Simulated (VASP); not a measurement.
# LaBi (CsCl type) (Pm-3m) in VASP: single point with PBE

Aim: the single point of LaBi (CsCl type) with PBE.

All numbers are computed with VASP 6.6.1; they aren't measurements. Logs are shortened: lines on timing, memory, paths and dates and some standing lists are left out, and cuts for length are marked.

**1. The cell of the first run**

It takes space group Pm-3m (No. 221, cubic). The conventional cell has a = 3.837 Å, b = 3.837 Å, c = 3.837 Å, α = 90.00°, β = 90.00°, γ = 90.00°. Within 4.4 Å of La (site symmetry m-3m) lie 8 Bi at 3.32 Å and 6 La at 3.84 Å. Bi (site symmetry m-3m) has 8 La at 3.32 Å and 6 Bi at 3.84 Å within 4.4 Å.

**2. Single point, PBE (28.24 Å³/atom)**

Input file INCAR:

```
SYSTEM = LaBi
PREC     = Accurate       ! precision mode
ENCUT    = 500            ! plane-wave cutoff, eV
EDIFF    = 1E-6           ! SCF threshold, eV
ISMEAR   = -1             ! smearing method
SIGMA    = 0.08           ! smearing width, eV
LREAL    = .FALSE.        ! projectors in reciprocal space
LASPH    = .TRUE.         ! aspherical terms in the spheres
NELM     = 200            ! most SCF steps
ALGO     = Normal         ! electronic algorithm
ISIF     = 2              ! what is computed and relaxed
LWAVE    = .FALSE.        ! write WAVECAR
LCHARG   = .FALSE.        ! write CHGCAR
GGA      = PE             ! functional
NBANDS   = 20             ! bands
GGA_COMPAT= .FALSE.      
LMAXMIX  = 6              ! l up to which the mixer works
```

Input file KPOINTS:

```
Automatic mesh
0
G
  11 11 11
  0 0 0
```

Input file POSCAR:

```
LaBi
1.0
    3.8367231596      0.0000000000      0.0000000000
    0.0000000000      3.8367231596      0.0000000000
    0.0000000000      0.0000000000      3.8367231596
La Bi
1 1
Direct
    0.0000000000      0.0000000000      0.0000000000
    0.5000000000      0.5000000000      0.5000000000
```

Potentials or basis: VASP PAW PBE potentials, release 64 (La, Bi_d).

Run with:

```bash
$ cat potpaw_PBE.64/La/POTCAR potpaw_PBE.64/Bi_d/POTCAR > POTCAR
$ mpirun -np 1 vasp_std > vasp.out
```

OUTCAR:

```text
SYSTEM = LaBi
   PREC = Accurate
   ENCUT = 500
   EDIFF = 1E-6
   ISMEAR = -1
   LREAL = .FALSE.
   LASPH = .TRUE.
   NELM = 200
   ISIF = 2
   GGA = PE

 ion  position               nearest neighbor table
   1  0.000  0.000  0.000-   2 3.32   2 3.32   2 3.32   2 3.32   2 3.32   2 3.32   2 3.32   2 3.32

   2  0.500  0.500  0.500-   1 3.32   1 3.32   1 3.32   1 3.32   1 3.32   1 3.32   1 3.32   1 3.32

  LATTYP: Found a simple cubic cell.
 ALAT       =     3.8367231596

  Lattice vectors:

 A1 = (   3.8367231596,   0.0000000000,   0.0000000000)
 A2 = (   0.0000000000,   3.8367231596,   0.0000000000)
 A3 = (   0.0000000000,   0.0000000000,   3.8367231596)

Analysis of symmetry for initial positions (statically):
=====================================================================
 Subroutine PRICEL returns:
 Original cell was already a primitive cell.

 Routine SETGRP: Setting up the symmetry group for a
 simple cubic supercell.

 Subroutine GETGRP returns: Found 48 space group operations
 (whereof 48 operations were pure point group operations)
 out of a pool of 48 trial point group operations.

The static configuration has the point symmetry O_h .

Analysis of symmetry for dynamics (positions and initial velocities):
=====================================================================
 Subroutine PRICEL returns:
 Original cell was already a primitive cell.

 Routine SETGRP: Setting up the symmetry group for a
 simple cubic supercell.

 Subroutine GETGRP returns: Found 48 space group operations
 (whereof 48 operations were pure point group operations)
 out of a pool of 48 trial point group operations.

The dynamic configuration has the point symmetry O_h .

 Subroutine INISYM returns: Found 48 space group operations
 (whereof 48 operations are pure point group operations),
 and found     1 'primitive' translations

----------------------------------------------------------------------------------------

                                     Primitive cell

  volume of cell :      56.4783

  direct lattice vectors                    reciprocal lattice vectors
     3.836723160  0.000000000  0.000000000     0.260639081  0.000000000  0.000000000
     0.000000000  3.836723160  0.000000000     0.000000000  0.260639081  0.000000000
     0.000000000  0.000000000  3.836723160     0.000000000  0.000000000  0.260639081

  length of vectors
     3.836723160  3.836723160  3.836723160     0.260639081  0.260639081  0.260639081

  position of ions in fractional coordinates (direct lattice)
     0.000000000  0.000000000  0.000000000
     0.500000000  0.500000000  0.500000000

  ion indices of the primitive-cell ions
   primitive index   ion index
                 1           1
                 2           2

----------------------------------------------------------------------------------------

 KPOINTS: Automatic mesh

Automatic generation of k-mesh.
 Grid dimensions read from file:
 generate k-points for:   11   11   11

 Generating k-lattice:

  Cartesian coordinates                     Fractional coordinates (reciprocal lattice)
     0.023694462  0.000000000  0.000000000     0.090909091  0.000000000  0.000000000
     0.000000000  0.023694462  0.000000000     0.000000000  0.090909091  0.000000000
     0.000000000  0.000000000  0.023694462     0.000000000  0.000000000  0.090909091

  Length of vectors
     0.023694462  0.023694462  0.023694462

  Shift w.r.t. Gamma in fractional coordinates (k-lattice)
     0.000000000  0.000000000  0.000000000

 Subroutine IBZKPT returns following result:
 ===========================================

 Found     56 irreducible k-points:

 Following reciprocal coordinates:
            Coordinates               Weight
  0.000000  0.000000  0.000000      1.000000
  0.090909  0.000000  0.000000      6.000000
  0.181818  0.000000  0.000000      6.000000
  0.272727  0.000000  0.000000      6.000000
  0.363636  0.000000  0.000000      6.000000
  0.454545  0.000000  0.000000      6.000000
[... 16 lines left out ...]
  0.181818  0.090909  0.090909     24.000000
  0.272727  0.090909  0.090909     24.000000
 [... further k-points ...]
   k-points           NKPTS =     56   k-points in BZ     NKDIM =     56   number of bands    NBANDS=     20
   number of dos      NEDOS =    301   number of ions     NIONS =      2
   total plane-waves  NPLWV =  21952
   dimension x,y,z NGX =    28 NGY =   28 NGZ =   28
   dimension x,y,z NGXF=    56 NGYF=   56 NGZF=   56
   ions per type =               1   1
   NGX,Y,Z   is equivalent  to a cutoff of  12.13, 12.13, 12.13 a.u.
   NGXF,Y,Z  is equivalent  to a cutoff of  24.26, 24.26, 24.26 a.u.
 SYSTEM =  LaBi
   PREC   = accura    normal or accurate (medium, high low for compatibility)
   ISTART =      0    job   : 0-new  1-cont  2-samecut
   ICHARG =      2    charge: 1-file 2-atom 10-const
   ISPIN  =      1    spin polarized calculation?
   LNONCOLLINEAR =      F non collinear calculations
   LSORBIT =      F    spin-orbit coupling
   LASPH  =      T    aspherical Exc in radial PAW
   ENCUT  =  500.0 eV  36.75 Ry    6.06 a.u.   7.00  7.00  7.00*2*pi/ulx,y,z
   NELM   =    200;   NELMIN=  2; NELMDL= -5     # of ELM steps
   EDIFF  = 0.1E-05   stopping-criterion for ELM
   LREAL  =      F    real-space projection
   EDIFFG = 0.1E-04   stopping-criterion for IOM
   NSW    =      0    number of steps for IOM
   IBRION =     -1    ionic relax: 0-MD 1-quasi-New 2-CG
   NFREE  =      0    steps in history (QN), initial steepest desc. (CG)
   ISIF   =      2    stress and relaxation
   ISYM   =      2    0-nonsym 1-usesym 2-fastsym
   POTIM  = 0.5000    time-step for ionic-motion
   TEBEG  =    0.0;   TEEND  =   0.0 temperature during run
   PSTRESS=    0.0 pullay stress
   NELECT =      26.0000    total number of electrons
   NUPDOWN=      -1.0000    fix difference up-down
   EMIN   =  10.00;   EMAX   =-10.00  energy-range for DOS
   EFERMI =   0.00;   METHOD = LEGACY
   ISMEAR =    -1;   SIGMA  =   0.08  broadening in eV -4-tet -1-fermi 0-gaus
   EFERMI_NEDOS =   21; number of points for ismear=-14 and -15
   IALGO  =     38    algorithm
   IMIX   =      4    mixing-type and parameters
     AMIX     =   0.40;   BMIX     =  1.00
     AMIX_MAG =   1.60;   BMIX_MAG =  1.00
  volume/ion in A,a.u.               =      28.24       190.57
  Fermi-wavevector in a.u.,A,eV,Ry     =   1.264073  2.388752 21.740484  1.597881
  Thomas-Fermi vector in A             =   2.397397
   LORBIT       =      0    0 simple, 1 ext, 2 COOP (PROOUT), +10 PAW based schemes
   GGA     = PE    functional components
   LHFCALC =     F    Hartree Fock is set to
   AEXX    =    0.0000 exact exchange contribution
   IVDW    =     0    specifies the selected vdW correction
   LEPSILON=     F    determine dielectric tensor
   LRPA    =     F    only Hartree local field effects (RPA)
 non-spin polarized calculation
  energy-cutoff  :      500.00
  volume of cell :       56.48
 maximum number of plane-waves:      1447
 NGX is ok and might be reduce to    28
   NGX = 13   NGY = 13   NGZ = 13

 number of electron      25.9999995 magnetization

 Free energy of the ion-electron system (eV)
  ---------------------------------------------------
  ext. energy  EPLUGINS =         0.00000000
  ---------------------------------------------------
  free energy    TOTEN  =       -10.15905328 eV

  energy without entropy =      -10.11366344  energy(sigma->0) =      -10.13635836

 E-fermi :   9.9059     XC(G=0): -10.7126

 val. band max:        9.8843720917   @ k =   0.1818   0.1818   0.0000
 cond. band min:       9.9147116258   @ k =   0.4545   0.3636   0.0909
 fundamental gap:      0.0303395341
 Fermi energy:         9.9058607017

 k-point     1 :       0.0000    0.0000    0.0000
  band No.  band energies     occupation
      1     -22.7735      2.00000
      2     -12.1652      2.00000
      3     -12.1652      2.00000
      4     -12.1369      2.00000
      5     -12.1369      2.00000
      6     -12.1369      2.00000
[... 12 lines left out ...]
     19      12.2416      0.00000
     20      13.1125      0.00000

 k-point     2 :       0.0909    0.0000    0.0000
  band No.  band energies     occupation
      1     -22.7689      2.00000
      2     -12.1649      2.00000
      3     -12.1604      2.00000
      4     -12.1397      2.00000
      5     -12.1397      2.00000
      6     -12.1368      2.00000
[... 12 lines left out ...]
     19      12.2371      0.00000
     20      12.8675      0.00000

 k-point     3 :       0.1818    0.0000    0.0000
  band No.  band energies     occupation
      1     -22.7563      2.00000
      2     -12.1641      2.00000
      3     -12.1474      2.00000
      4     -12.1471      2.00000
      5     -12.1471      2.00000
      6     -12.1363      2.00000
[... 12 lines left out ...]
     19      12.2254      0.00000
     20      12.5945      0.00000

 k-point     4 :       0.2727    0.0000    0.0000
  band No.  band energies     occupation
      1     -22.7397      2.00000
      2     -12.1631      2.00000
      3     -12.1567      2.00000
      4     -12.1567      2.00000
      5     -12.1356      2.00000
      6     -12.1305      2.00000
[... 12 lines left out ...]
     19      12.2106      0.00000
     20      12.4657      0.00000

 k-point     5 :       0.3636    0.0000    0.0000
  band No.  band energies     occupation
      1     -22.7243      2.00000
      2     -12.1654      2.00000
      3     -12.1654      2.00000
      4     -12.1621      2.00000
      5     -12.1350      2.00000
      6     -12.1150      2.00000
[... 12 lines left out ...]
     19      12.1976      0.00000
     20      12.4152      0.00000
[... 353 lines left out ...]
      6     -12.0658      2.00000
[... 12 lines left out ...]
     19      12.3172      0.00000
     20      12.3234      0.00000

 k-point    22 :       0.0909    0.0909    0.0909
  band No.  band energies     occupation
      1     -22.7597      2.00000
      2     -12.1575      2.00000
      3     -12.1575      2.00000
      4     -12.1430      2.00000
      5     -12.1413      2.00000
      6     -12.1413      2.00000
[... 12 lines left out ...]
     19      12.2253      0.00000
     20      12.5780      0.00000

 k-point    23 :       0.1818    0.0909    0.0909
  band No.  band energies     occupation
      1     -22.7473      2.00000
      2     -12.1569      2.00000
      3     -12.1488      2.00000
      4     -12.1484      2.00000
      5     -12.1444      2.00000
      6     -12.1406      2.00000
[... 12 lines left out ...]
     19      12.2093      0.00000
     20      12.4973      0.00000

 k-point    24 :       0.2727    0.0909    0.0909
  band No.  band energies     occupation
      1     -22.7311      2.00000
      2     -12.1596      2.00000
      3     -12.1553      2.00000
      4     -12.1549      2.00000
      5     -12.1399      2.00000
      6     -12.1270      2.00000
[... 12 lines left out ...]
     19      12.1941      0.00000
     20      12.4341      0.00000

 [... further k-points ...]
[... 5 lines left out ...]
  --------------------------------------------------------------------------------------
  -------------------------------------------------------------------------------------
  Total        3.9230976      3.9230976      3.9230976      0.0000000      0.0000000      0.0000000
  in kB      111.2905538    111.2905538    111.2905538      0.0000000      0.0000000      0.0000000
  external PRESSURE =     111.2905538 kB  Pullay stress =       0.0000000 kB

 VOLUME and BASIS-vectors are now :
 -----------------------------------------------------------------------------
  energy-cutoff  :      500.00
  volume of cell :       56.48
      direct lattice vectors                 reciprocal lattice vectors
     3.836723160  0.000000000  0.000000000     0.260639081  0.000000000  0.000000000
     0.000000000  3.836723160  0.000000000     0.000000000  0.260639081  0.000000000
     0.000000000  0.000000000  3.836723160     0.000000000  0.000000000  0.260639081

 POSITION                                       TOTAL-FORCE (eV/Angst)
 -----------------------------------------------------------------------------------
      0.00000      0.00000      0.00000         0.000000      0.000000      0.000000
      1.91836      1.91836      1.91836         0.000000      0.000000      0.000000
 -----------------------------------------------------------------------------------
    total drift:                                0.000000      0.000000      0.000000

  FREE ENERGIE OF THE ION-ELECTRON SYSTEM (eV)
  ---------------------------------------------------
  free  energy   TOTEN  =       -10.1590532825 eV

  energy  without entropy=      -10.1136634390  energy(sigma->0) =      -10.13635836
```

It took 42 s on 1 thread of Intel Xeon (Emerald Rapids), shared host; peak memory 0.22 GiB.

What came out:

```
Free energy            : -10.1591 eV
Pressure               : 11.1 GPa
Band gap on the k mesh : zero (bands 13 and 14 overlap by 0.90 eV)
```

Caveat: the cell stands under pressure; spin-orbit coupling is left out, which moves the levels of the heavy elements.

The gap in the log of VASP goes by the Fermi energy; the results here count the filled bands.